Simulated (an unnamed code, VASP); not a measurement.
## B2SbN in VASP and in the unnamed code

```
B Sb N
1.0
     3.16303    0.00000    0.00000
    -1.58152    2.73927    0.00000
     0.00000    0.00000    6.47158
B Sb N
2 1 1
Direct
  0.33333 0.66667 0.00000
  0.66667 0.33333 0.00000
  0.00000 0.00000 0.50000
  0.00000 0.00000 0.00000
```

The cell comes from a database or a generator and needn't be the stable form of this composition.

Alike in both runs: functional PBE; dispersion D3(BJ); k mesh 15 × 15 × 8; occupations gaussian, width 0.1 eV; no spin polarisation.

The unnamed code relaxed the structure, and its values are those at the end. VASP's run is a single point on that final structure, the one shown.

|  | VASP | unnamed code |
| --- | --- | --- |
| version | VASP 6.6.1 | unnamed code |
| potentials or method | VASP PAW PBE potentials, release 64 (B, Sb, N) | scalar-relativistic, plane waves, PAW |
| plane-wave cutoff (eV) | 520 | 420 |
| valence electrons in the cell | 16 | 26 |

VASP gave:

* gap on the k mesh at the Fermi level (eV): none
* pressure (GPa): -0.1

**Question.** Which values does the unnamed code return?

**Answer.** gap on the k mesh at the Fermi level (eV): none; pressure (GPa): 0.0.

A gap of «none» marks a metal or a gap that the smearing closes. The functional is the same, so the differences come from potentials, cutoffs and numerics. The two sets of potentials don't hold the same shells in valence.

Spin-orbit coupling is left out, which matters for the levels of Sb.
